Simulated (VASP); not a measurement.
Level of theory: PBEsol GGA, VASP's PBE PAW potentials (set 64) (plane waves; VASP).

The input files of a VASP run:

### INCAR
```
! general
SYSTEM =BaAg2GeS4
PREC   =Accurate
ENCUT  =300
LREAL  =.False.
LASPH  =.True.

! electronic loop
EDIFF  =1E-6
NELM   =100
ALGO   =Normal
LMAXMIX=4

! smearing
ISMEAR =-1
SIGMA  =0.02

! functional
GGA    =PS

! ions
ISIF   =2

! output
LWAVE  =.False.
LCHARG =.False.
```

**POSCAR**
```
BaAg2GeS4
1
   -3.4311250000     3.4311250000     4.1508850000
    3.4311250000    -3.4311250000     4.1508850000
    3.4311250000     3.4311250000    -4.1508850000
Ba Ag Ge S
1 2 1 4
Direct
  0.0000000000   0.0000000000   0.0000000000
  0.2500000000   0.7500000000   0.5000000000
  0.7500000000   0.2500000000   0.5000000000
  0.5000000000   0.5000000000   0.0000000000
  0.1555300000   0.1555300000   0.6221200000
  0.8444700000   0.4665900000   0.0000000000
  0.5334100000   0.5334100000   0.3778800000
  0.4665900000   0.8444700000   0.0000000000
```

KPOINTS:
```
Automatic mesh
0
Gamma
4 4 4
0 0 0
```

POTCAR, in this order: Ba_sv Ag Ge_d S (PBE.64 set). Program: vasp_std.

What VASP printed:

**OSZICAR**
```
       N       E                     dE             d eps       ncg     rms          rms(c)
DAV:   1     0.461542715572E+03    0.46154E+03   -0.23637E+04  1420   0.159E+03
DAV:   2     0.231393671849E+02   -0.43840E+03   -0.42406E+03  1194   0.480E+02
DAV:   3    -0.358976774398E+02   -0.59037E+02   -0.58548E+02  1342   0.116E+02
DAV:   4    -0.388667898637E+02   -0.29691E+01   -0.29591E+01  1312   0.335E+01
DAV:   5    -0.389994107426E+02   -0.13262E+00   -0.13254E+00  1736   0.560E+00    0.140E+01
DAV:   6    -0.374119710860E+02    0.15874E+01   -0.62833E+00  1416   0.198E+01    0.103E+01
DAV:   7    -0.374029246911E+02    0.90464E-02   -0.16882E+00  1184   0.583E+00    0.546E+00
DAV:   8    -0.373791266250E+02    0.23798E-01   -0.75193E-02  1352   0.156E+00    0.135E+00
DAV:   9    -0.373786257569E+02    0.50087E-03   -0.13031E-02  1408   0.677E-01    0.233E-01
DAV:  10    -0.373788677534E+02   -0.24200E-03   -0.10199E-03  1392   0.156E-01    0.159E-01
DAV:  11    -0.373791136906E+02   -0.24594E-03   -0.28625E-04  1336   0.863E-02    0.257E-02
DAV:  12    -0.373791253788E+02   -0.11688E-04   -0.24521E-05  1350   0.352E-02    0.161E-02
DAV:  13    -0.373791283057E+02   -0.29269E-05   -0.16011E-05  1344   0.147E-02    0.637E-03
DAV:  14    -0.373791281377E+02    0.16797E-06   -0.10625E-06   900   0.565E-03
   1 F= -.37379128E+02 E0= -.37379128E+02  d E =-.194161E-06
```

File OUTCAR:
```
------------------------ aborting loop because EDIFF is reached ----------------------------------------
  FORCE on cell =-STRESS in cart. coord.  units (eV):
  Direction    XX          YY          ZZ          XY          YZ          ZX
  --------------------------------------------------------------------------------------
  Total       -4.7628827     -4.7628827     -3.3933245      0.0000000     -0.0000000      0.0000000
  in kB      -39.0397202    -39.0397202    -27.8139201      0.0000000     -0.0000000      0.0000000
  external PRESSURE =     -35.2977869 kB  Pullay stress =       0.0000000 kB
  volume of cell :      195.47
      direct lattice vectors                 reciprocal lattice vectors
    -3.431125000  3.431125000  4.150885000     0.000000000  0.145724799  0.120456240
     3.431125000 -3.431125000  4.150885000     0.145724799  0.000000000  0.120456240
     3.431125000  3.431125000 -4.150885000     0.145724799  0.145724799  0.000000000
  FREE ENERGIE OF THE ION-ELECTRON SYSTEM (eV)
  ---------------------------------------------------
  free  energy   TOTEN  =       -37.3791281377 eV

  energy  without entropy=      -37.3791279435  energy(sigma->0) =      -37.37912804
```
(Selected blocks of OUTCAR.)

File OUTCAR:
```
 val. band max:        4.0408316270   @ k =   0.5000   0.5000   0.5000

 cond. band min:       4.4919412997   @ k =   0.0000   0.0000   0.0000


 Fermi energy:         4.2663863616

 k-point     1 :       0.0000    0.0000    0.0000
  band No.  band energies     occupation
      1     -23.6064      2.00000
      2     -21.2502      2.00000
      3     -21.2502      2.00000
      4     -21.2407      2.00000
      5     -21.2045      2.00000
      6     -21.1953      2.00000
      7     -10.1859      2.00000
      8      -8.9457      2.00000
      9      -8.9374      2.00000
     10      -8.9374      2.00000
     11      -8.3826      2.00000
     12      -8.3826      2.00000
     13      -8.3442      2.00000
     14      -4.1484      2.00000
     15      -1.4121      2.00000
     16      -1.0604      2.00000
     17      -1.0604      2.00000
     18      -0.8528      2.00000
     19      -0.6131      2.00000
     20       0.0813      2.00000
     21       0.0882      2.00000
     22       0.0882      2.00000
     23       0.2450      2.00000
     24       0.3218      2.00000
     25       0.3218      2.00000
     26       0.3837      2.00000
     27       1.1735      2.00000
     28       1.2728      2.00000
     29       1.8679      2.00000
     30       1.9176      2.00000
     31       1.9176      2.00000
     32       2.5239      2.00000
     33       2.7209      2.00000
     34       2.7209      2.00000
     35       3.0216      2.00000
     36       4.4919      0.00003
     37       6.8864      0.00000
     38       6.9441      0.00000
     39       7.6596      0.00000
     40       8.1337      0.00000
     41       8.1337      0.00000
     42       8.3815      0.00000

 k-point     2 :       0.2500   -0.0000    0.0000
  band No.  band energies     occupation
      1     -23.6061      2.00000
      2     -21.2502      2.00000
      3     -21.2501      2.00000
      4     -21.2406      2.00000
      5     -21.2045      2.00000
      6     -21.1948      2.00000
...
```

At this cut-off the stress carries a Pulay error, which pulls relaxed volumes low. Unless said otherwise, spin-orbit coupling is left out, though it shifts the bands of the heavy elements here.

The structure comes from a computed database's BaAg2GeS4 entry; how it stands against other phases isn't given here. The cell was not relaxed at this level.
